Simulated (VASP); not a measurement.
A VASP calculation is set up with these files.

### INCAR
```
SYSTEM = VN
PREC = Accurate
ENCUT = 520
EDIFF = 1E-6
NELM = 100
ALGO = Normal
LREAL = .FALSE.
LASPH = .TRUE.
ISMEAR = 1
SIGMA = 0.1
GGA = PE
LMAXMIX = 4
LWAVE = .FALSE.
LCHARG = .FALSE.
ISIF = 2
ISPIN = 2
MAGMOM = 1.0 1.0 1.0 1.0
```

**POSCAR**
```
VN
1
    0.0000000000     2.1114000000     2.1114000000
    2.1114000000     0.0000000000     2.1114000000
    2.1114000000     2.1114000000     0.0000000000
V N
1 1
Direct
  0.0000000000   0.0000000000   0.0000000000
  0.5000000000   0.5000000000   0.5000000000
```

### KPOINTS
```
Automatic mesh
0
Gamma
11 11 11
0 0 0
```

POTCAR, in this order: V_sv N (PBE.64 set). Program: vasp_std.

Task: One choice in this input is risky. Which, and does it do harm here?

Result: The risk: MAGMOM holds more values than there are atoms. Here it does no harm: the run (PBE GGA, plane waves, VASP's PBE PAW potentials (set 64)) converges to the same energy and pressure as with the safe setting.
### OSZICAR
```
       N       E                     dE             d eps       ncg     rms          rms(c)
DAV:   1     0.147137030206E+03    0.14714E+03   -0.99056E+03  3148   0.144E+03
DAV:   2    -0.172803422956E+02   -0.16442E+03   -0.15868E+03  3436   0.399E+02
DAV:   3    -0.240498624669E+02   -0.67695E+01   -0.66476E+01  3634   0.843E+01
DAV:   4    -0.241188359695E+02   -0.68974E-01   -0.68969E-01  3394   0.867E+00
DAV:   5    -0.241193088481E+02   -0.47288E-03   -0.47286E-03  3532   0.746E-01    0.268E+01
DAV:   6    -0.205572457536E+02    0.35621E+01   -0.28590E+01  4160   0.666E+01    0.108E+01
DAV:   7    -0.194008285655E+02    0.11564E+01   -0.92900E+00  3776   0.357E+01    0.846E+00
DAV:   8    -0.192136592481E+02    0.18717E+00   -0.64072E-01  3266   0.109E+01    0.209E+00
DAV:   9    -0.192160477173E+02   -0.23885E-02   -0.35320E-02  3484   0.186E+00    0.698E-01
DAV:  10    -0.192123369537E+02    0.37108E-02   -0.79017E-03  3474   0.126E+00    0.277E-01
DAV:  11    -0.192119118204E+02    0.42513E-03   -0.13524E-03  3780   0.476E-01    0.166E-01
DAV:  12    -0.192119161295E+02   -0.43091E-05   -0.24392E-04  3196   0.196E-01    0.839E-02
DAV:  13    -0.192120057453E+02   -0.89616E-04   -0.10121E-04  3490   0.931E-02    0.632E-02
DAV:  14    -0.192121151477E+02   -0.10940E-03   -0.77933E-05  3528   0.935E-02    0.485E-02
DAV:  15    -0.192122133115E+02   -0.98164E-04   -0.10013E-04  3566   0.994E-02    0.365E-02
DAV:  16    -0.192122844202E+02   -0.71109E-04   -0.22116E-04  3560   0.148E-01    0.133E-02
DAV:  17    -0.192122940642E+02   -0.96441E-05   -0.47568E-05  3424   0.639E-02    0.123E-02
DAV:  18    -0.192122945386E+02   -0.47439E-06   -0.21322E-06  2768   0.129E-02
   1 F= -.19212295E+02 E0= -.19212360E+02  d E =0.197127E-03  mag=     0.0054
```

The compound is VN in the rock salt structure, which distorts at low temperature. The cell was not relaxed at this level.
